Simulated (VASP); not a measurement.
```
CELL_PARAMETERS angstrom
     -1.60817     1.60817     3.93391
      1.60817    -1.60817     3.93391
      1.60817     1.60817    -3.93391
ATOMIC_POSITIONS crystal
  Si 0.66490 0.66490 0.00000
  Si 0.33510 0.33510 0.00000
  Mo 0.00000 0.00000 0.00000
```

These are PBE GGA, VASP's PBE PAW potentials (set 64) (plane waves; VASP) values and carry that method's errors. Run with 480 eV cut-off, 12×12×12 Γ-centred mesh, first-order Methfessel-Paxton smearing of 0.10 eV, potentials Si Mo_sv.

Each row applies one change to this cell, which was relaxed at other settings and keeps the small stress of the first row; at a fixed cut-off the stress holds a Pulay part, so it need not integrate to ΔE exactly. Stress is in GPa, positive when the cell is compressed.

| change | ΔE (meV/atom) | σxx | σyy | σzz | largest shear component, with its sign (GPa) | largest force (eV/Å) |
|---|---|---|---|---|---|---|
| none | 0.0 | 0.29 | 0.29 | 0.55 | 0.00 | 0.013 |
| atom 1 (Si) moved by -0.200 Å along x | 50.9 | 1.54 | 3.36 | 2.09 | 1.27 | 1.533 |
| biaxial strain of -1.5 % in the yz plane with the ions relaxed | 11.7 | 3.60 | 8.02 | 10.09 | 0.00 | 0.001 |
| biaxial strain of +2.0 % in the xy plane | [?] | [?] | [?] | [?] | [?] | [?] |
| isotropic strain of +2.0 % | [?] | [?] | [?] | [?] | [?] | [?] |
| atom 3 (Mo) moved by -0.150 Å along z | 47.7 | 1.59 | 1.59 | 4.00 | 0.00 | 1.933 |

### Question
Some entries are withheld; supply them.

### Answer

- biaxial strain of +2.0 % in the xy plane, ΔE (meV/atom): 15.2
- biaxial strain of +2.0 % in the xy plane, σxx: -8.87
- biaxial strain of +2.0 % in the xy plane, σyy: -8.87
- biaxial strain of +2.0 % in the xy plane, σzz: -2.72
- biaxial strain of +2.0 % in the xy plane, largest shear component, with its sign (GPa): 0.00
- biaxial strain of +2.0 % in the xy plane, largest force (eV/Å): 0.064
- isotropic strain of +2.0 %, ΔE (meV/atom): 27.6
- isotropic strain of +2.0 %, σxx: -10.12
- isotropic strain of +2.0 %, σyy: -10.12
- isotropic strain of +2.0 %, σzz: -11.28
- isotropic strain of +2.0 %, largest shear component, with its sign (GPa): 0.00
- isotropic strain of +2.0 %, largest force (eV/Å): 0.123

Failed runs are left out, and for metals the shear rows, which the mesh's noise covers.

The compound is MoSi2 in the MoSi2 type structure.
